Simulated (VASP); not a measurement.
Output of a VASP run:

File OSZICAR:
```
       N       E                     dE             d eps       ncg     rms          rms(c)
DAV:   1     0.619955302564E+02    0.61996E+02   -0.65443E+03  4725   0.109E+03
DAV:   2    -0.133361562499E+02   -0.75332E+02   -0.65492E+02  4583   0.229E+02
DAV:   3    -0.175932790447E+02   -0.42571E+01   -0.41734E+01  5143   0.626E+01
DAV:   4    -0.176321311855E+02   -0.38852E-01   -0.38838E-01  4778   0.593E+00
DAV:   5    -0.176325006279E+02   -0.36944E-03   -0.36944E-03  4918   0.602E-01    0.163E+01
DAV:   6    -0.154997691593E+02    0.21327E+01   -0.19983E+01  5395   0.747E+01    0.185E+01
DAV:   7    -0.149532843783E+02    0.54648E+00   -0.34429E+00  5534   0.440E+01    0.963E+00
DAV:   8    -0.149545805024E+02   -0.12961E-02   -0.18670E-01  5141   0.600E+00    0.558E+00
DAV:   9    -0.149335552966E+02    0.21025E-01   -0.88608E-02  6916   0.571E+00    0.126E+00
DAV:  10    -0.149342332271E+02   -0.67793E-03   -0.24207E-02  6184   0.372E+00    0.265E-01
DAV:  11    -0.149347017350E+02   -0.46851E-03   -0.31077E-03  5585   0.662E-01    0.715E-02
DAV:  12    -0.149347239774E+02   -0.22242E-04   -0.57859E-05  4468   0.762E-02    0.533E-02
DAV:  13    -0.149347368563E+02   -0.12879E-04   -0.41161E-05  6294   0.115E-01    0.178E-02
DAV:  14    -0.149347395470E+02   -0.26908E-05   -0.52466E-06  4427   0.239E-02    0.747E-03
DAV:  15    -0.149347393729E+02    0.17414E-06   -0.35574E-07  2234   0.679E-03
   1 F= -.14934739E+02 E0= -.14933047E+02  d E =-.338410E-02  mag=     4.0002
```

OUTCAR:
```
------------------------ aborting loop because EDIFF is reached ----------------------------------------
  FORCE on cell =-STRESS in cart. coord.  units (eV):
  Direction    XX          YY          ZZ          XY          YZ          ZX
  --------------------------------------------------------------------------------------
  Total        0.1224797      0.1224797      0.1224797      0.0000000      0.0000000     -0.0000000
  in kB       10.1359169     10.1359169     10.1359169      0.0000000      0.0000000     -0.0000000
  external PRESSURE =      10.1359169 kB  Pullay stress =       0.0000000 kB
  volume of cell :       19.36
      direct lattice vectors                 reciprocal lattice vectors
     0.000000000  2.131215000  2.131215000    -0.234607958  0.234607958  0.234607958
     2.131215000  0.000000000  2.131215000     0.234607958 -0.234607958  0.234607958
     2.131215000  2.131215000  0.000000000     0.234607958  0.234607958 -0.234607958
 POSITION                                       TOTAL-FORCE (eV/Angst)
 -----------------------------------------------------------------------------------
      0.00000      0.00000      0.00000        -0.000000     -0.000000     -0.000000
      2.13122      2.13122      2.13122         0.000000      0.000000      0.000000
 -----------------------------------------------------------------------------------
    total drift:                                0.000000      0.000000      0.000000
  FREE ENERGIE OF THE ION-ELECTRON SYSTEM (eV)
  ---------------------------------------------------
  free  energy   TOTEN  =       -14.9347393729 eV

  energy  without entropy=      -14.9313552769  energy(sigma->0) =      -14.93304732

 total charge

# of ion       s       p       d       tot
------------------------------------------
    1        0.297   0.382   6.108   6.787
    2        1.582   3.470   0.000   5.052
--------------------------------------------------
tot          1.879   3.852   6.108  11.839

 magnetization (x)

# of ion       s       p       d       tot
------------------------------------------
    1        0.027   0.022   3.566   3.615
    2        0.032   0.278   0.000   0.310
--------------------------------------------------
tot          0.059   0.300   3.566   3.924
```
(Selected blocks of OUTCAR.)

### POSCAR
```
FeO
1
    0.0000000000     2.1312150000     2.1312150000
    2.1312150000     0.0000000000     2.1312150000
    2.1312150000     2.1312150000     0.0000000000
Fe O
1 1
Direct
  0.0000000000   0.0000000000   0.0000000000
  0.5000000000   0.5000000000   0.5000000000
```

Reconstruct the remaining input files.

Several could match; the one computed here: the input of the run itself, PBE GGA, plane waves, VASP's PBE PAW potentials (set 64).

### KPOINTS
```
Automatic mesh
0
Gamma
13 13 13
0 0 0
```

### INCAR
```
SYSTEM = FeO
PREC = Accurate
ENCUT = 400
EDIFF = 1E-6
NELM = 100
ALGO = Normal
LREAL = .FALSE.
LASPH = .TRUE.
ISMEAR = -1
SIGMA = 0.03
GGA = PE
LMAXMIX = 4
LWAVE = .FALSE.
LCHARG = .FALSE.
ISIF = 2
ISPIN = 2
LORBIT = 11
```

POTCAR, in this order: Fe O (PBE.64 set). Program: vasp_std. The INCAR's line for the spin-polarised start is left out here.

At this cut-off the stress carries a Pulay error, which pulls relaxed volumes low.  The run has a spin-polarised start. With one Fe atom in the cell the order is ferromagnetic, whereas real FeO orders antiferromagnetically. Other spin orders were not tried in this run.

The structure comes from a computed database's FeO entry; how it stands against other phases isn't given here. The cell was not relaxed at this level. The run is one of a series of settings (SIGMA = 0.03, KPOINTS 13×13×13 Γ-centred mesh against the base run), some of them coarse on purpose.
